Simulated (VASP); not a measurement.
Given:

```
LaB
1.0
    0.00000     3.02427     3.02427
    3.02427     0.00000     3.02427
    3.02427     3.02427     0.00000
La B
1 1
Direct
  0.00000   0.00000   0.00000
  0.25000   0.25000   0.25000
```

Method: PBE GGA, VASP's PBE PAW potentials (set 64) (plane waves; VASP). Settings: no spin polarisation, 520 eV cut-off, 12×12×12 Γ-centred mesh, tetrahedra with Blöchl corrections, potentials La B.

Problem. Tabulate the total density of states (states/eV per cell) against energy (eV; zero at the valence-band maximum or, without a gap, the Fermi level).

Solution. 
```
E (eV) | DOS (states/eV)
    -9.96 |  0.00
    -9.77 |  0.00
    -9.48 |  0.00
    -9.29 |  0.00
    -9.01 |  0.00
    -8.82 |  0.00
    -8.63 |  0.00
    -8.34 |  0.00
    -8.15 |  0.00
    -7.87 |  0.00
    -7.67 |  0.00
    -7.49 |  0.00
    -7.20 |  0.00
    -7.01 |  0.00
    -6.82 |  0.00
    -6.53 |  0.00
    -6.34 |  0.00
    -6.06 |  0.00
    -5.87 |  0.00
    -5.68 |  0.10
    -5.39 | # 0.31
    -5.20 | # 0.51
    -4.92 | ### 1.12
    -4.73 | ###### 2.42
    -4.54 | ######## 3.23
    -4.25 |  0.04
    -4.06 |  0.00
    -3.78 |  0.00
    -3.59 |  0.00
    -3.40 |  0.00
    -3.11 |  0.00
    -2.92 |  0.00
    -2.73 |  0.00
    -2.44 |  0.00
    -2.25 |  0.00
    -1.97 |  0.00
    -1.78 |  0.02
    -1.59 | ## 0.66
    -1.30 | ### 1.24
    -1.11 | ##### 1.83
    -0.83 | ##### 2.11
    -0.64 | ###### 2.36
    -0.45 | ##### 2.07
    -0.16 | ############ 4.91
     0.03 | ####### 2.90
     0.31 | ##### 2.00
     0.50 | #### 1.69
     0.69 | #### 1.55
     0.98 | #### 1.65
     1.17 |  0.03
     1.36 |  0.00
     1.65 | ##### 1.97
     1.84 | ##### 1.91
     2.12 | ###### 2.24
     2.31 | ######## 3.21
     2.50 |  0.02
```
The table stops at 2.50 eV because the 11 bands computed don't hold all the states above it.

Within 2 eV below the Fermi level the largest weight inside VASP's projection spheres is B p, then La d.

The structure was generated: LaB was put into the zinc blende type (F-43m), which need not be its known phase. It was relaxed first, which changed the volume by -27 %.
